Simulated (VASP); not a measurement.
# MgC2 (Pn-3m) in VASP: a series of runs, part 2 of 2

VASP 6.6.1.

## (4) Single point, PBE (random cell by space group and Wyckoff sites (Pn-3m, No. 224))

INCAR reads:

```
SYSTEM = MgC2
  PREC = Accurate
  ENCUT = 520
  EDIFF = 1E-6
  ISMEAR = 0
  SIGMA = 0.1
  LREAL = .FALSE.
  LASPH = .TRUE.
  NELM = 80
  ALGO = Normal
  ISIF = 2
  LWAVE = .FALSE.
  LCHARG = .TRUE.
  GGA = PE
  LELF = .TRUE.
  LVHAR = .TRUE.
  NBANDS = 19
```

KPOINTS reads:

```
regular mesh
0
G
  4 4 4
  0 0 0
```

POSCAR reads:

```
MgC2
1.0
    4.3051800200      0.0000000000      0.0000000000
    0.0000000000      4.3051800200      0.0000000000
    0.0000000000      0.0000000000      4.3051800200
Mg C
2 4
Direct
    0.0000000000      0.0000000000      0.0000000000
    0.5000000000      0.5000000000      0.5000000000
    0.2500000000      0.2500000000      0.2500000000
    0.7500000000      0.7500000000      0.2500000000
    0.7500000000      0.2500000000      0.7500000000
    0.2500000000      0.7500000000      0.7500000000
```

Started as:

```bash
cat potpaw_PBE.64/Mg/POTCAR potpaw_PBE.64/C/POTCAR > POTCAR
mpirun -np 1 vasp_std > vasp.out
```

It took 12 s on 1 thread of Intel Xeon Platinum 8259CL at 2.50GHz (Skylake/Cascade Lake), shared host; peak memory 0.17 GiB.

Results (log left out):

```
Free energy            : -16.3109 eV
Pressure               : 34.2 GPa
Band gap on the k mesh : none (metal or under the smearing width)
```

Levels at points of the mesh, in eV from the Fermi level:
| k point | band 6 | band 7 | band 8 | band 9 | band 10 | band 11 | band 12 | band 13 | band 14 | band 15 |
| --- | --- | --- | --- | --- | --- | --- | --- | --- | --- | --- |
| (0.00, 0.00, 0.00) | -2.52 | -2.52 | -0.28 | -0.28 | -0.28 | 1.00 | 1.00 | 1.00 | 2.16 | 2.16 |
| (0.50, 0.00, 0.00) | -1.85 | -1.12 | -1.12 | -0.58 | -0.58 | -0.18 | -0.18 | 0.98 | 0.98 | 1.59 |
| (0.50, 0.50, 0.00) | -2.17 | -1.52 | -1.52 | -0.57 | -0.57 | -0.25 | -0.25 | 1.39 | 1.39 | 2.00 |
| (0.50, 0.50, 0.50) | -3.38 | -3.38 | -3.38 | 0.77 | 0.77 | 0.77 | 1.86 | 1.86 | 2.25 | 2.25 |

Caveat: the k mesh is coarse (spacing up to 0.36 Å⁻¹), so the values aren't converged; the pressure on the cell as given is tens of GPa.

## (5) Single point, PBE (random cell by space group and Wyckoff sites (Pn-3m, No. 224))

INCAR reads:

```
ALGO     = Normal         # electronic algorithm
EDIFF    = 1E-7           # SCF threshold, eV
ENCUT    = 520            # plane-wave cutoff, eV
GGA      = PE             # functional
ISIF     = 2              # what is computed and relaxed
ISMEAR   = 0              # smearing method
LASPH    = T              # aspherical terms in the spheres
LCHARG   = F              # write CHGCAR
LREAL    = F              # projectors in reciprocal space
LWAVE    = F              # write WAVECAR
NBANDS   = 19             # bands
NELM     = 60             # most SCF steps
PREC     = Accurate       # precision mode
SIGMA    = 0.1            # smearing width, eV
```

KPOINTS reads:

```
k-points
0
Gamma
  4 4 4
```

Changes to POSCAR since step 4:

```diff
@@ -2,5 +2,5 @@
 1.0
-    4.3051800200      0.0000000000      0.0000000000
-    0.0000000000      4.3051800200      0.0000000000
-    0.0000000000      0.0000000000      4.3051800200
+    4.8283309251      0.0000000000      0.0000000000
+    0.0000000000      4.8283309251      0.0000000000
+    0.0000000000      0.0000000000      4.8283309251
 Mg C
```

Potentials or basis: VASP PAW PBE potentials, release 64 (Mg, C).

Started as:

```bash
cat potpaw_PBE.64/Mg/POTCAR potpaw_PBE.64/C/POTCAR > POTCAR
mpirun -np 1 vasp_std > vasp.out
```

OUTCAR:

```text
EDIFF = 1E-7
   ENCUT = 520
   GGA = PE
   ISIF = 2
   ISMEAR = 0
   LASPH = T
   LREAL = F
   NELM = 60
   PREC = Accurate

 ion  position               nearest neighbor table
   1  0.000  0.000  0.000-   3 2.09   4 2.09   5 2.09   6 2.09
   2  0.500  0.500  0.500-   3 2.09   4 2.09   5 2.09   6 2.09
   3  0.250  0.250  0.250-   1 2.09   2 2.09
   4  0.750  0.750  0.250-   1 2.09   2 2.09
   5  0.750  0.250  0.750-   1 2.09   2 2.09
   6  0.250  0.750  0.750-   1 2.09   2 2.09

  LATTYP: Found a simple cubic cell.
 ALAT       =     4.8283309251

  Lattice vectors:

 A1 = (   4.8283309251,   0.0000000000,   0.0000000000)
 A2 = (   0.0000000000,   4.8283309251,   0.0000000000)
 A3 = (   0.0000000000,   0.0000000000,   4.8283309251)

Analysis of symmetry for initial positions (statically):
=====================================================================
 Subroutine PRICEL returns:
 Original cell was already a primitive cell.

 Routine SETGRP: Setting up the symmetry group for a
 simple cubic supercell.

 Subroutine GETGRP returns: Found 48 space group operations
 (whereof 24 operations were pure point group operations)
 out of a pool of 48 trial point group operations.

The static configuration has the point symmetry T_d .
 The point group associated with its full space group is O_h .

Analysis of symmetry for dynamics (positions and initial velocities):
=====================================================================
 Subroutine PRICEL returns:
 Original cell was already a primitive cell.

 Routine SETGRP: Setting up the symmetry group for a
 simple cubic supercell.

 Subroutine GETGRP returns: Found 48 space group operations
 (whereof 24 operations were pure point group operations)
 out of a pool of 48 trial point group operations.

The dynamic configuration has the point symmetry T_d .
 The point group associated with its full space group is O_h .

 Subroutine INISYM returns: Found 48 space group operations
 (whereof 24 operations are pure point group operations),
 and found     1 'primitive' translations

----------------------------------------------------------------------------------------

                                     Primitive cell

  volume of cell :     112.5618

  direct lattice vectors                    reciprocal lattice vectors
     4.828330925  0.000000000  0.000000000     0.207110908  0.000000000  0.000000000
     0.000000000  4.828330925  0.000000000     0.000000000  0.207110908  0.000000000
     0.000000000  0.000000000  4.828330925     0.000000000  0.000000000  0.207110908

  length of vectors
     4.828330925  4.828330925  4.828330925     0.207110908  0.207110908  0.207110908

  position of ions in fractional coordinates (direct lattice)
     0.000000000  0.000000000  0.000000000
     0.500000000  0.500000000  0.500000000
     0.250000000  0.250000000  0.250000000
     0.750000000  0.750000000  0.250000000
     0.750000000  0.250000000  0.750000000
     0.250000000  0.750000000  0.750000000

  ion indices of the primitive-cell ions
   primitive index   ion index
[... 35 lines left out ...]
  0.000000  0.000000  0.000000      1.000000
  0.250000  0.000000  0.000000      6.000000
  0.500000  0.000000  0.000000      3.000000
  0.250000  0.250000  0.000000     12.000000
  0.500000  0.250000  0.000000     12.000000
  0.500000  0.500000  0.000000      3.000000
  0.250000  0.250000  0.250000      8.000000
  0.500000  0.250000  0.250000     12.000000
  0.500000  0.500000  0.250000      6.000000
  0.500000  0.500000  0.500000      1.000000
   k-points           NKPTS =     10   k-points in BZ     NKDIM =     10   number of bands    NBANDS=     19
   number of dos      NEDOS =    301   number of ions     NIONS =      6
   total plane-waves  NPLWV =  46656
   dimension x,y,z NGX =    36 NGY =   36 NGZ =   36
   dimension x,y,z NGXF=    72 NGYF=   72 NGZF=   72
   ions per type =               2   4
   NGX,Y,Z   is equivalent  to a cutoff of  12.40, 12.40, 12.40 a.u.
   NGXF,Y,Z  is equivalent  to a cutoff of  24.79, 24.79, 24.79 a.u.
 SYSTEM =  unknown system
   PREC   = accura    normal or accurate (medium, high low for compatibility)
   ISTART =      0    job   : 0-new  1-cont  2-samecut
   ICHARG =      2    charge: 1-file 2-atom 10-const
   ISPIN  =      1    spin polarized calculation?
   LNONCOLLINEAR =      F non collinear calculations
   LSORBIT =      F    spin-orbit coupling
   LASPH  =      T    aspherical Exc in radial PAW
   ENCUT  =  520.0 eV  38.22 Ry    6.18 a.u.   8.98  8.98  8.98*2*pi/ulx,y,z
   NELM   =     60;   NELMIN=  2; NELMDL= -5     # of ELM steps
   EDIFF  = 0.1E-06   stopping-criterion for ELM
   LREAL  =      F    real-space projection
   EDIFFG = 0.1E-05   stopping-criterion for IOM
   NSW    =      0    number of steps for IOM
   IBRION =     -1    ionic relax: 0-MD 1-quasi-New 2-CG
   NFREE  =      0    steps in history (QN), initial steepest desc. (CG)
   ISIF   =      2    stress and relaxation
   ISYM   =      2    0-nonsym 1-usesym 2-fastsym
   POTIM  = 0.5000    time-step for ionic-motion
   TEBEG  =    0.0;   TEEND  =   0.0 temperature during run
   PSTRESS=    0.0 pullay stress
   NELECT =      20.0000    total number of electrons
   NUPDOWN=      -1.0000    fix difference up-down
   EMIN   =  10.00;   EMAX   =-10.00  energy-range for DOS
   EFERMI =   0.00;   METHOD = LEGACY
   ISMEAR =     0;   SIGMA  =   0.10  broadening in eV -4-tet -1-fermi 0-gaus
   EFERMI_NEDOS =   21; number of points for ismear=-14 and -15
   IALGO  =     38    algorithm
   IMIX   =      4    mixing-type and parameters
     AMIX     =   0.40;   BMIX     =  1.00
     AMIX_MAG =   1.60;   BMIX_MAG =  1.00
  volume/ion in A,a.u.               =      18.76       126.60
  Fermi-wavevector in a.u.,A,eV,Ry     =   0.920353  1.739215 11.524812  0.847050
  Thomas-Fermi vector in A             =   2.045649
   LORBIT       =      0    0 simple, 1 ext, 2 COOP (PROOUT), +10 PAW based schemes
   GGA     = PE    functional components
   LHFCALC =     F    Hartree Fock is set to
   AEXX    =    0.0000 exact exchange contribution
   IVDW    =     0    specifies the selected vdW correction
   LEPSILON=     F    determine dielectric tensor
   LRPA    =     F    only Hartree local field effects (RPA)
 non-spin polarized calculation
 Gauss-broadening in eV      SIGMA  =   0.10
  energy-cutoff  :      520.00
  volume of cell :      112.56
 maximum number of plane-waves:      3060
 NGX is ok and might be reduce to    36
   NGX = 17   NGY = 17   NGZ = 17

 number of electron      20.0000000 magnetization

 Free energy of the ion-electron system (eV)
  ---------------------------------------------------
  ext. energy  EPLUGINS =         0.00000000
  ---------------------------------------------------
  free energy    TOTEN  =       -18.97817311 eV

  energy without entropy =      -18.94112192  energy(sigma->0) =      -18.95964752

 E-fermi :  -0.1961     XC(G=0):  -8.2856

 val. band max:       -0.2466423689   @ k =   0.5000   0.5000   0.0000
 cond. band min:      -0.1410884375   @ k =   0.5000   0.5000   0.2500
 fundamental gap:      0.1055539314
 Fermi energy:        -0.1961445920

 k-point     1 :       0.0000    0.0000    0.0000
  band No.  band energies     occupation
      1     -10.2197      2.00000
      2      -8.2280      2.00000
      3      -8.2280      2.00000
      4      -8.2280      2.00000
      5      -3.0019      2.00000
      6      -1.6762      2.00000
[... 197 lines left out ...]
      6      -2.4431      2.00000
[... 11 lines left out ...]
     18       8.9348      0.00000
     19       8.9348      0.00000

------------------------ aborting loop because EDIFF is reached ----------------------------------------

  FORCE on cell =-STRESS in cart. coord.  units (eV):
  Direction    XX          YY          ZZ          XY          YZ          ZX
  --------------------------------------------------------------------------------------
  -------------------------------------------------------------------------------------
  Total        0.1720782      0.1720782      0.1720782      0.0000000      0.0000000     -0.0000000
  in kB        2.4493191      2.4493191      2.4493191      0.0000000      0.0000000     -0.0000000
  external PRESSURE =       2.4493191 kB  Pullay stress =       0.0000000 kB

 VOLUME and BASIS-vectors are now :
 -----------------------------------------------------------------------------
  energy-cutoff  :      520.00
  volume of cell :      112.56
      direct lattice vectors                 reciprocal lattice vectors
     4.828330925  0.000000000  0.000000000     0.207110908  0.000000000  0.000000000
     0.000000000  4.828330925  0.000000000     0.000000000  0.207110908  0.000000000
     0.000000000  0.000000000  4.828330925     0.000000000  0.000000000  0.207110908

 POSITION                                       TOTAL-FORCE (eV/Angst)
 -----------------------------------------------------------------------------------
      0.00000      0.00000      0.00000         0.000000     -0.000000      0.000000
      2.41417      2.41417      2.41417         0.000000     -0.000000      0.000000
      1.20708      1.20708      1.20708         0.000000      0.000000      0.000000
      3.62125      3.62125      1.20708        -0.000000      0.000000      0.000000
      3.62125      1.20708      3.62125         0.000000      0.000000     -0.000000
      1.20708      3.62125      3.62125        -0.000000     -0.000000     -0.000000
 -----------------------------------------------------------------------------------
    total drift:                                0.000000      0.000000     -0.000000

  FREE ENERGIE OF THE ION-ELECTRON SYSTEM (eV)
  ---------------------------------------------------
  free  energy   TOTEN  =       -18.9781731068 eV

  energy  without entropy=      -18.9411219247  energy(sigma->0) =      -18.95964752
```

Wall time 16 s (1 thread of Intel Xeon Platinum 8259CL at 2.50GHz (Skylake/Cascade Lake), shared host); peak memory 0.2 GiB.

What came out:

- Free energy: -18.9782 eV
- Pressure: 0.2 GPa
- Band gap on the k mesh: none (metal or under the smearing width)

Levels at points of the mesh, in eV from the Fermi level:
| k point | band 7 | band 8 | band 9 | band 10 | band 11 | band 12 | band 13 | band 14 |
| --- | --- | --- | --- | --- | --- | --- | --- | --- |
| (0.00, 0.00, 0.00) | -1.48 | -0.41 | -0.41 | -0.41 | 0.82 | 0.82 | 0.82 | 1.54 |
| (0.50, 0.00, 0.00) | -0.54 | -0.54 | -0.51 | -0.51 | -0.19 | -0.19 | 0.82 | 0.82 |
| (0.50, 0.50, 0.00) | -0.98 | -0.98 | -0.51 | -0.51 | -0.05 | -0.05 | 1.03 | 1.03 |
| (0.50, 0.50, 0.50) | -2.25 | -2.25 | 0.45 | 0.45 | 0.45 | 1.35 | 1.35 | 1.60 |

## (6) Relaxation of cell and atoms, PBE (random cell by space group and Wyckoff sites (Pn-3m, No. 224))

INCAR reads:

```
  PREC = Accurate
  ENCUT = 600
  EDIFF = 1E-6
  ISMEAR = 0
  SIGMA = 0.1
  LREAL = F
  LASPH = T
  NELM = 100
  ALGO = Fast
  ISIF = 3
  LWAVE = F
  LCHARG = F
  GGA = PE
  IBRION = 2
  NSW = 90
  EDIFFG = -0.04
```

KPOINTS reads:

```
regular mesh
0
Gamma
  4 4 4
```

Changes to POSCAR since step 5:

```diff
@@ -2,5 +2,5 @@
 1.0
-    4.8283309251      0.0000000000      0.0000000000
-    0.0000000000      4.8283309251      0.0000000000
-    0.0000000000      0.0000000000      4.8283309251
+    4.3051800200      0.0000000000      0.0000000000
+    0.0000000000      4.3051800200      0.0000000000
+    0.0000000000      0.0000000000      4.3051800200
 Mg C
```

Potentials or basis: VASP PAW PBE potentials, release 64 (Mg, C).

Started as:

```bash
cat potpaw_PBE.64/Mg/POTCAR potpaw_PBE.64/C/POTCAR > POTCAR
mpirun -np 1 vasp_std > vasp.out
```

Wall time 43 s (1 thread of Intel Xeon Platinum 8259CL at 2.50GHz (Skylake/Cascade Lake), shared host); peak memory 0.21 GiB.

The run converged. Its results:

```
Free energy                            : -18.9672 eV
Relaxed volume                         : 18.71 Å³/atom
Relaxed cell                           : a = 4.824 Å, b = 4.824 Å, c = 4.824 Å, α = 90.00°, β = 90.00°, γ = 90.00°
Space group after relaxing (to 0.05 Å) : Pn-3m (No. 224)
Energy gained by relaxing              : 442.4 meV/atom
Ionic steps                            : 3
Pressure after relaxing                : 0.3 GPa
Band gap on the k mesh                 : none (metal or under the smearing width)
```

Step by step:
```tsv
step	energy change (eV)	largest force (eV/Å)	pressure (GPa)	volume (Å³)
1	0.0000	0.0000	34.11	79.79
2	-2.6323	0.0000	-1.69	117.16
3	-2.6545	0.0000	0.32	112.27
```

Final structure:
```
CELL_PARAMETERS angstrom
4.82414 0.00000 0.00000
0.00000 4.82414 0.00000
0.00000 0.00000 4.82414
ATOMIC_POSITIONS crystal
Mg 0.00000 0.00000 0.00000
Mg 0.50000 0.50000 0.50000
C 0.25000 0.25000 0.25000
C 0.75000 0.75000 0.25000
C 0.75000 0.25000 0.75000
C 0.25000 0.75000 0.75000
```

Levels at points of the mesh, in eV from the Fermi level:
| k point | band 8 | band 9 | band 10 | band 11 | band 12 | band 13 |
| --- | --- | --- | --- | --- | --- | --- |
| (0.00, 0.00, 0.00) | -0.41 | -0.41 | -0.41 | 0.83 | 0.83 | 0.83 |
| (0.50, 0.00, 0.00) | -0.54 | -0.52 | -0.52 | -0.19 | -0.19 | 0.83 |
| (0.50, 0.50, 0.00) | -0.98 | -0.51 | -0.51 | -0.05 | -0.05 | 1.03 |
| (0.50, 0.50, 0.50) | -2.25 | 0.45 | 0.45 | 0.45 | 1.36 | 1.36 |

Caveat: the k mesh is coarse (spacing up to 0.36 Å⁻¹), so the values aren't converged; the volume moved by over 15 % at a fixed basis, so the end points are rough.

## (7) Overview

```csv
task,cell,k mesh,cutoff (eV),mesh quality,gap on the mesh (eV),pressure (GPa),relaxed volume (Å³/atom)
single point,"random cell by space group and Wyckoff sites (Pn-3m, No. 224)",8 × 8 × 8,520,not flagged,none,0.0,-
relaxation of cell and atoms,"relaxed from: random cell by space group and Wyckoff sites (Pn-3m, No. 224)",8 × 8 × 8,600,not flagged,none,0.0,18.84
single point,"random cell by space group and Wyckoff sites (Pn-3m, No. 224)",4 × 4 × 4,520,coarse,none,34.2,-
single point,"random cell by space group and Wyckoff sites (Pn-3m, No. 224)",4 × 4 × 4,520,not flagged,none,0.2,-
relaxation of cell and atoms,"relaxed from: random cell by space group and Wyckoff sites (Pn-3m, No. 224)",4 × 4 × 4,600,coarse,none,0.3,18.71
```

Alike in all rows: level PBE; potentials or basis VASP PAW PBE potentials, release 64 (Mg, C); no spin polarisation; smearing gaussian 0.1 eV.

Caveats: some runs use coarse meshes; the pressure on the cell as given is tens of GPa (some runs); the volume moved by over 15 % at a fixed basis, so the end points are rough (some runs).

Total energies depend on the potentials used, so only differences within one code and one set of settings carry meaning.
